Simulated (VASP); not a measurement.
Method: optB86b-vdW, VASP's PBE PAW potentials (set 64) (plane waves; VASP).

VASP input:

### POSCAR
```
TlCl
1
    3.7712880135     0.0000000000     0.0000000000
    0.0000000000     3.7712880135     0.0000000000
    0.0000000000     0.0000000000     3.7712880135
Tl Cl
1 1
Direct
  0.0000000000   0.0000000000   0.0000000000
  0.5000000000   0.5000000000   0.5000000000
```

**KPOINTS**
```
Automatic mesh
0
Gamma
7 7 7
0 0 0
```

**INCAR**
```
AGGAC = 0.0
ALGO = Normal
EDIFF = 1E-7
ENCUT = 520
GGA = MK
ISIF = 2
ISMEAR = 0
LASPH = .True.
LCHARG = .False.
LMAXMIX = 4
LREAL = .False.
LUSE_VDW = .True.
LWAVE = .False.
NELM = 100
PARAM1 = 0.1234
PARAM2 = 1.0
PREC = Accurate
SIGMA = 0.05
SYSTEM = TlCl
```

POTCAR, in this order: Tl_d Cl (PBE.64 set). Program: vasp_std.

**Question.** Estimate VASP's total energy per atom (σ→0). Its zero is set by the reference atoms of the PAW potentials, so it isn't a cohesive energy.

**Answer.** 
```yaml
energy per atom (σ→0): -67.9 kJ/mol of atoms
```

OSZICAR:
```
...
DAV:   8    -0.140768602805E+01    0.53825E-04   -0.18778E-02   632   0.113E+00    0.204E-01
DAV:   9    -0.140737409650E+01    0.31193E-03   -0.14258E-03   662   0.241E-01    0.913E-02
DAV:  10    -0.140754452658E+01   -0.17043E-03   -0.44174E-04   596   0.135E-01    0.235E-02
DAV:  11    -0.140754386896E+01    0.65762E-06   -0.17187E-05   668   0.359E-02    0.778E-03
DAV:  12    -0.140754413227E+01   -0.26331E-06   -0.20491E-06   620   0.116E-02    0.239E-03
DAV:  13    -0.140754427937E+01   -0.14710E-06   -0.36189E-07   572   0.424E-03    0.114E-03
DAV:  14    -0.140754424372E+01    0.35655E-07   -0.53877E-08   358   0.179E-03
   1 F= -.14075442E+01 E0= -.14075442E+01  d E =-.228033E-15
```

The compound is TlCl in the CsCl type structure. This cell is one point of a volume scan, at 0.97 of the reference volume.
